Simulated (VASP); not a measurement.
Method: MS2 meta-GGA, VASP's PBE PAW potentials (set 64) (plane waves; VASP).

VASP ran on this input.

**INCAR**
```
SYSTEM = HgSe
PREC = Accurate; ENCUT = 520; LREAL = F
LASPH = T
EDIFF = 1E-7; NELM = 100; ALGO = Normal
LMAXMIX = 6; LMIXTAU = T
ISMEAR = 1; SIGMA = 0.1
METAGGA = MS2
ISIF = 2
LWAVE = F; LCHARG = F
```

### POSCAR
```
HgSe
1
    0.0000000000     3.1405941190     3.1405941190
    3.1405941190     0.0000000000     3.1405941190
    3.1405941190     3.1405941190     0.0000000000
Hg Se
1 1
Direct
  0.0000000000   0.0000000000   0.0000000000
  0.2500000000   0.2500000000   0.2500000000
```

### KPOINTS
```
Automatic mesh
0
Gamma
10 10 10
0 0 0
```

POTCAR, in this order: Hg Se (PBE.64 set). Program: vasp_std.

Unless said otherwise, spin-orbit coupling is left out, though it shifts the bands of the heavy elements here.

**Question.** What does the run give for the energy per atom (σ→0), pressure, band gap (on the k-mesh)?

**Answer.** 
```
Property                                                    Result
------------------------  ----------------------------------------
energy per atom (σ→0)                        692.3 kJ/mol of atoms
band gap (on the k-mesh)  none (metal, semimetal or under 0.01 eV)
pressure                                                 -2.54 GPa
```

**OSZICAR**
```
...
DAV:  15     0.143508971299E+02    0.20860E-03   -0.69687E-04  1267   0.320E-01    0.136E-01
DAV:  16     0.143505949085E+02   -0.30222E-03   -0.23692E-04  1242   0.206E-01    0.558E-02
DAV:  17     0.143511691607E+02    0.57425E-03   -0.32352E-04  1237   0.219E-01    0.704E-02
DAV:  18     0.143505855190E+02   -0.58364E-03   -0.23766E-04  1242   0.216E-01    0.290E-02
DAV:  19     0.143505804445E+02   -0.50745E-05   -0.17749E-05  1407   0.447E-02    0.671E-03
DAV:  20     0.143505802859E+02   -0.15862E-06   -0.10950E-06  1282   0.133E-02    0.699E-03
DAV:  21     0.143505801973E+02   -0.88642E-07   -0.31965E-07  1327   0.637E-03
   1 F= 0.14350580E+02 E0= 0.14350517E+02  d E =0.188849E-03
```

The compound is HgSe in the zinc blende structure. This cell is one point of a volume scan, at 1.06 of the reference volume. VASP counts the energy from the PBE reference atoms of its potentials, not from atoms in MS2, so the positive sign doesn't mean that the crystal is unbound.
